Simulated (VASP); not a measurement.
Computed with LDA (Ceperley-Alder, Perdew-Zunger), VASP's LDA PAW potentials (set 64) (plane waves; VASP).

A VASP calculation is set up with these files.

**POSCAR**
```
WO3
1
    7.5793218372     0.0000000000     0.0000000000
    0.0000000000     7.5793218372     0.0000000000
    0.0000000000     0.0000000000     7.5793218372
W O
8 24
Direct
  0.0000000000   0.0000000000   0.0000000000
  0.0000000000   0.0000000000   0.5000000000
  0.0000000000   0.5000000000   0.0000000000
  0.0000000000   0.5000000000   0.5000000000
  0.5000000000   0.0000000000   0.0000000000
  0.5000000000   0.0000000000   0.5000000000
  0.5000000000   0.5000000000   0.0000000000
  0.5000000000   0.5000000000   0.5000000000
  0.0000000000   0.0000000000   0.2500000000
  0.0000000000   0.0000000000   0.7500000000
  0.0000000000   0.5000000000   0.2500000000
  0.0000000000   0.5000000000   0.7500000000
  0.5000000000   0.0000000000   0.2500000000
  0.5000000000   0.0000000000   0.7500000000
  0.5000000000   0.5000000000   0.2500000000
  0.5000000000   0.5000000000   0.7500000000
  0.2500000000   0.0000000000   0.0000000000
  0.2500000000   0.0000000000   0.5000000000
  0.2500000000   0.5000000000   0.0000000000
  0.2500000000   0.5000000000   0.5000000000
  0.7500000000   0.0000000000   0.0000000000
  0.7500000000   0.0000000000   0.5000000000
  0.7500000000   0.5000000000   0.0000000000
  0.7500000000   0.5000000000   0.5000000000
  0.0000000000   0.2500000000   0.0000000000
  0.0000000000   0.2500000000   0.5000000000
  0.0000000000   0.7500000000   0.0000000000
  0.0000000000   0.7500000000   0.5000000000
  0.5000000000   0.2500000000   0.0000000000
  0.5000000000   0.2500000000   0.5000000000
  0.5000000000   0.7500000000   0.0000000000
  0.5000000000   0.7500000000   0.5000000000
```

INCAR:
```
SYSTEM = WO3
PREC = Accurate
ENCUT = 520
EDIFF = 1E-7
NELM = 100
ALGO = Normal
LREAL = .FALSE.
LASPH = .TRUE.
ISMEAR = 0
SIGMA = 0.05
LMAXMIX = 6
LWAVE = .FALSE.
LCHARG = .FALSE.
IBRION = 6
NFREE = 2
POTIM = 0.015
NSW = 1
ISIF = 2
LPHON_DISPERSION = .TRUE.
```

File QPOINTS:
```
k-points along high-symmetry lines
13
Line-mode
Cartesian
  0.000000   0.000000   0.000000 ! GAMMA
  0.000000   0.131938   0.000000 ! X

  0.000000   0.131938   0.000000 ! X
  0.131938   0.131938   0.000000 ! M

  0.131938   0.131938   0.000000 ! M
  0.000000   0.000000   0.000000 ! GAMMA

  0.000000   0.000000   0.000000 ! GAMMA
  0.131938   0.131938   0.131938 ! R

  0.131938   0.131938   0.131938 ! R
  0.000000   0.131938   0.000000 ! X

  0.131938   0.131938   0.131938 ! R
  0.131938   0.131938   0.000000 ! M
```

KPOINTS:
```
Regular mesh
0
Gamma
  3 3 3
```

POTCAR, in this order: W_sv O (LDA.64 set). Program: vasp_std.

The resulting files:

### OSZICAR
```
       N       E                     dE             d eps       ncg     rms          rms(c)
DAV:   1     0.304467168870E+04    0.30447E+04   -0.14571E+05  1248   0.174E+03
DAV:   2    -0.813149090025E+02   -0.31260E+04   -0.29927E+04  1352   0.516E+02
DAV:   3    -0.382344317172E+03   -0.30103E+03   -0.29685E+03  1356   0.165E+02
DAV:   4    -0.390684021617E+03   -0.83397E+01   -0.82792E+01  1392   0.284E+01
DAV:   5    -0.390858217582E+03   -0.17420E+00   -0.17360E+00  1384   0.418E+00    0.147E+02
DAV:   6    -0.322466747984E+03    0.68391E+02   -0.35911E+02  1391   0.618E+01    0.411E+01
DAV:   7    -0.320681615195E+03    0.17851E+01   -0.48831E+01  1310   0.218E+01    0.364E+01
DAV:   8    -0.317942778613E+03    0.27388E+01   -0.10817E+01  1350   0.123E+01    0.596E+00
DAV:   9    -0.317746902838E+03    0.19588E+00   -0.79700E-01  1360   0.327E+00    0.893E-01
DAV:  10    -0.317742861996E+03    0.40408E-02   -0.43040E-02  1520   0.756E-01    0.509E-01
DAV:  11    -0.317742248022E+03    0.61397E-03   -0.52424E-03  1344   0.258E-01    0.521E-02
DAV:  12    -0.317742348670E+03   -0.10065E-03   -0.18879E-04  1448   0.469E-02    0.657E-02
DAV:  13    -0.317742339578E+03    0.90921E-05   -0.69012E-05  1432   0.335E-02    0.803E-03
DAV:  14    -0.317742340746E+03   -0.11684E-05   -0.34458E-06  1471   0.578E-03    0.731E-03
DAV:  15    -0.317742340796E+03   -0.50135E-07   -0.33403E-07  1032   0.211E-03
   1 F= -.31774234E+03 E0= -.31774234E+03  d E =-.125442E-12
 Found     3 degrees of freedom:
       N       E                     dE             d eps       ncg     rms          rms(c)
DAV:   1    -0.317731149006E+03    0.11192E-01   -0.52471E-01  2064   0.443E+00    0.266E-01
DAV:   2    -0.317739558250E+03   -0.84092E-02   -0.11206E-01  1896   0.909E-01    0.180E-01
DAV:   3    -0.317739301846E+03    0.25640E-03   -0.25085E-03  2112   0.187E-01    0.905E-02
DAV:   4    -0.317739219434E+03    0.82412E-04   -0.66327E-04  2024   0.657E-02    0.361E-02
DAV:   5    -0.317739203800E+03    0.15634E-04   -0.74257E-05  2528   0.400E-02    0.210E-02
DAV:   6    -0.317739200147E+03    0.36534E-05   -0.22120E-05  2048   0.157E-02    0.516E-03
DAV:   7    -0.317739200587E+03   -0.43998E-06   -0.53487E-06  2000   0.661E-03    0.501E-03
DAV:   8    -0.317739200405E+03    0.18191E-06   -0.85278E-07  1784   0.343E-03    0.154E-03
DAV:   9    -0.317739200421E+03   -0.16629E-07   -0.31212E-07  1536   0.177E-03
   2 F= -.31773920E+03 E0= -.31773920E+03  d E =-.126653E-12
       N       E                     dE             d eps       ncg     rms          rms(c)
DAV:   1    -0.317710759421E+03    0.28441E-01   -0.17814E+00  2088   0.730E+00    0.493E-01
DAV:   2    -0.317740215277E+03   -0.29456E-01   -0.39518E-01  1863   0.165E+00    0.318E-01
DAV:   3    -0.317739574423E+03    0.64085E-03   -0.84215E-03  2079   0.331E-01    0.163E-01
DAV:   4    -0.317739257820E+03    0.31660E-03   -0.22033E-03  2022   0.123E-01    0.643E-02
DAV:   5    -0.317739206915E+03    0.50905E-04   -0.25505E-04  2495   0.728E-02    0.349E-02
DAV:   6    -0.317739199514E+03    0.74006E-05   -0.65652E-05  2128   0.268E-02    0.104E-02
DAV:   7    -0.317739200774E+03   -0.12596E-05   -0.15245E-05  2024   0.114E-02    0.864E-03
DAV:   8    -0.317739200311E+03    0.46245E-06   -0.29455E-06  1872   0.628E-03    0.225E-03
DAV:   9    -0.317739200406E+03   -0.94224E-07   -0.88663E-07  1824   0.290E-03
   3 F= -.31773920E+03 E0= -.31773920E+03  d E =-.126056E-12
       N       E                     dE             d eps       ncg     rms          rms(c)
DAV:   1    -0.317729713105E+03    0.94872E-02   -0.18018E+00  2513   0.570E+00    0.249E-01
DAV:   2    -0.317742245461E+03   -0.12532E-01   -0.13963E-01  2456   0.107E+00    0.149E-01
DAV:   3    -0.317742032446E+03    0.21301E-03   -0.18926E-03  2872   0.158E-01    0.865E-02
DAV:   4    -0.317741819072E+03    0.21337E-03   -0.62946E-04  2832   0.935E-02    0.264E-02
DAV:   5    -0.317741794906E+03    0.24166E-04   -0.14083E-04  2816   0.443E-02    0.139E-02
DAV:   6    -0.317741784772E+03    0.10134E-04   -0.18795E-05  2983   0.168E-02    0.856E-03
DAV:   7    -0.317741773164E+03    0.11608E-04   -0.15060E-05  2856   0.179E-02    0.501E-03
DAV:   8    -0.317741769705E+03    0.34587E-05   -0.90515E-06  2856   0.122E-02    0.184E-03
DAV:   9    -0.317741769359E+03    0.34534E-06   -0.20290E-06  2720   0.463E-03    0.142E-03
DAV:  10    -0.317741768976E+03    0.38362E-06   -0.45481E-07  2264   0.309E-03    0.510E-04
DAV:  11    -0.317741768833E+03    0.14325E-06   -0.41362E-07  2248   0.286E-03    0.281E-04
DAV:  12    -0.317741768839E+03   -0.66830E-08   -0.13813E-07  1488   0.110E-03
   4 F= -.31774177E+03 E0= -.31774177E+03  d E =-.124152E-12
       N       E                     dE             d eps       ncg     rms          rms(c)
DAV:   1    -0.317739006795E+03    0.27620E-02   -0.39483E+00  2504   0.482E+00    0.288E-01
DAV:   2    -0.317742225216E+03   -0.32184E-02   -0.40534E-02  2688   0.487E-01    0.183E-01
DAV:   3    -0.317741819812E+03    0.40540E-03   -0.15062E-03  3032   0.106E-01    0.798E-02
DAV:   4    -0.317741769516E+03    0.50296E-04   -0.41408E-04  2783   0.580E-02    0.219E-02
DAV:   5    -0.317741771264E+03   -0.17484E-05   -0.53093E-05  2744   0.214E-02    0.163E-02
DAV:   6    -0.317741769522E+03    0.17420E-05   -0.56822E-06  2695   0.782E-03    0.788E-03
DAV:   7    -0.317741768785E+03    0.73733E-06   -0.24323E-06  2872   0.582E-03    0.166E-03
DAV:   8    -0.317741768832E+03   -0.47472E-07   -0.66774E-07  2320   0.226E-03
   5 F= -.31774177E+03 E0= -.31774177E+03  d E =-.124049E-12
       N       E                     dE             d eps       ncg     rms          rms(c)
DAV:   1    -0.317738433727E+03    0.33351E-02   -0.25502E+00  1839   0.399E+00    0.623E-01
DAV:   2    -0.317739589719E+03   -0.11560E-02   -0.28900E-02  1999   0.580E-01    0.404E-01
DAV:   3    -0.317739281500E+03    0.30822E-03   -0.24637E-03  2176   0.185E-01    0.107E-01
DAV:   4    -0.317739239315E+03    0.42185E-04   -0.40426E-04  2112   0.887E-02    0.412E-02
DAV:   5    -0.317739230449E+03    0.88657E-05   -0.76910E-05  2080   0.331E-02    0.138E-02
DAV:   6    -0.317739226292E+03    0.41573E-05   -0.11973E-05  2128   0.163E-02    0.839E-03
DAV:   7    -0.317739223950E+03    0.23423E-05   -0.38464E-06  2040   0.800E-03    0.300E-03
DAV:   8    -0.317739223200E+03    0.74942E-06   -0.18095E-06  2032   0.477E-03    0.115E-03
DAV:   9    -0.317739222872E+03    0.32772E-06   -0.36960E-07  1768   0.268E-03    0.957E-04
DAV:  10    -0.317739222705E+03    0.16752E-06   -0.14943E-07  1208   0.188E-03    0.456E-04
DAV:  11    -0.317739222558E+03    0.14663E-06   -0.29359E-07  1496   0.223E-03    0.248E-04
DAV:  12    -0.317739222537E+03    0.21391E-07   -0.11176E-07  1040   0.122E-03
   6 F= -.31773922E+03 E0= -.31773922E+03  d E =-.176054E-10
       N       E                     dE             d eps       ncg     rms          rms(c)
DAV:   1    -0.317740285364E+03   -0.10628E-02   -0.42467E+00  1858   0.487E+00    0.121E+00
DAV:   2    -0.317740097453E+03    0.18791E-03   -0.60795E-02  1959   0.816E-01    0.795E-01
DAV:   3    -0.317739312512E+03    0.78494E-03   -0.81910E-03  2024   0.344E-01    0.201E-01
DAV:   4    -0.317739247662E+03    0.64850E-04   -0.12878E-03  1951   0.161E-01    0.836E-02
DAV:   5    -0.317739235623E+03    0.12039E-04   -0.24040E-04  2032   0.595E-02    0.260E-02
DAV:   6    -0.317739225035E+03    0.10588E-04   -0.32943E-05  2064   0.296E-02    0.161E-02
DAV:   7    -0.317739222826E+03    0.22091E-05   -0.11224E-05  2016   0.124E-02    0.576E-03
DAV:   8    -0.317739222559E+03    0.26715E-06   -0.30887E-06  2008   0.631E-03    0.183E-03
DAV:   9    -0.317739222536E+03    0.23345E-07   -0.31998E-07  1448   0.241E-03
   7 F= -.31773922E+03 E0= -.31773922E+03  d E =-.179386E-10
```

### OUTCAR
```
------------------------ aborting loop because EDIFF is reached ----------------------------------------
  FORCE on cell =-STRESS in cart. coord.  units (eV):
  Direction    XX          YY          ZZ          XY          YZ          ZX
  --------------------------------------------------------------------------------------
  Total       -0.1266017     -0.1266017     -0.0834717      0.0000000      0.0000000      0.0000000
  in kB       -0.4658639     -0.4658639     -0.3071558      0.0000000      0.0000000      0.0000000
  external PRESSURE =      -0.4129612 kB  Pullay stress =       0.0000000 kB
  volume of cell :      435.40
      direct lattice vectors                 reciprocal lattice vectors
     7.579321837  0.000000000  0.000000000     0.131937926  0.000000000  0.000000000
     0.000000000  7.579321837  0.000000000     0.000000000  0.131937926  0.000000000
     0.000000000  0.000000000  7.579321837     0.000000000  0.000000000  0.131937926
 POSITION                                       TOTAL-FORCE (eV/Angst)
 -----------------------------------------------------------------------------------
      0.00000      0.00000      0.00000         0.000000     -0.000000     -0.003598
      0.00000      0.00000      3.78966         0.000000     -0.000000      0.023230
      0.00000      3.78966      0.00000         0.000000     -0.000000      0.007145
      0.00000      3.78966      3.78966         0.000000     -0.000000      0.006834
      3.78966      0.00000      0.00000         0.000000     -0.000000      0.007145
      3.78966      0.00000      3.78966         0.000000     -0.000000      0.006834
      3.78966      3.78966      0.00000         0.000000     -0.000000     -0.000121
      3.78966      3.78966      3.78966         0.000000     -0.000000     -0.000032
      0.00000      0.00000      1.87983         0.000000     -0.000000      0.416160
      0.00000      0.00000      5.68449         0.000000     -0.000000     -0.194311
      0.00000      3.78966      1.89483         0.000000     -0.000000      0.056637
      0.00000      3.78966      5.68449         0.000000     -0.000000     -0.069691
      3.78966      0.00000      1.89483         0.000000     -0.000000      0.056637
      3.78966      0.00000      5.68449         0.000000     -0.000000     -0.069691
      3.78966      3.78966      1.89483         0.000000     -0.000000      0.010882
      3.78966      3.78966      5.68449         0.000000     -0.000000     -0.010710
      1.89483      0.00000      0.00000         0.088509     -0.000000     -0.030488
      1.89483      0.00000      3.78966        -0.087502     -0.000000     -0.030886
      1.89483      3.78966      0.00000         0.006075     -0.000000      0.000285
      1.89483      3.78966      3.78966        -0.006072     -0.000000      0.000251
      5.68449      0.00000      0.00000        -0.088509     -0.000000     -0.030488
      5.68449      0.00000      3.78966         0.087502     -0.000000     -0.030886
      5.68449      3.78966      0.00000        -0.006075     -0.000000      0.000285
      5.68449      3.78966      3.78966         0.006072     -0.000000      0.000251
      0.00000      1.89483      0.00000         0.000000      0.088509     -0.030488
      0.00000      1.89483      3.78966         0.000000     -0.087502     -0.030886
      0.00000      5.68449      0.00000         0.000000     -0.088509     -0.030488
      0.00000      5.68449      3.78966         0.000000      0.087502     -0.030886
      3.78966      1.89483      0.00000         0.000000      0.006075      0.000285
      3.78966      1.89483      3.78966         0.000000     -0.006072      0.000251
      3.78966      5.68449      0.00000         0.000000     -0.006075      0.000285
      3.78966      5.68449      3.78966         0.000000      0.006072      0.000251
 -----------------------------------------------------------------------------------
    total drift:                                0.000011      0.000000     -0.000118
  FREE ENERGIE OF THE ION-ELECTRON SYSTEM (eV)
  ---------------------------------------------------
  free  energy   TOTEN  =      -317.7392225358 eV

  energy  without entropy=     -317.7392225358  energy(sigma->0) =     -317.73922254
```
(Selected blocks of OUTCAR.)

The cell is a supercell, built from a database entry that may be metastable or hypothetical.
